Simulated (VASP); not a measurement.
Energy against volume of AlB₂ (AlB2 type). Level of theory: vdW-DF2, VASP's PBE PAW potentials (set 64) (plane waves; VASP 6.6.1). Run with 520 eV cut-off, 12×12×9 Γ-centred mesh, first-order Methfessel-Paxton smearing of 0.10 eV, potentials Al B.

Shape and ions are relaxed at each volume.

```csv
V (Å³/atom),E (eV/atom)
8.252,-4.17267
8.515,-4.18600
8.778,-4.19064
9.042,-4.18770
```

Q: Fit these four points and predict the energy of the run at 9.305 Å³/atom.

A: A cubic in V^(−2/3), the third-order Birch-Murnaghan form, passes through the four points with V0 = 8.80 Å³/atom and B0 = 152 GPa, and gives -4.1782 eV/atom there. The run gave -4.1778 eV/atom, +0.4 meV/atom from the fit; all five points give B0 = 155 GPa.

The compound is AlB2 in the AlB2 type structure. It was relaxed first.
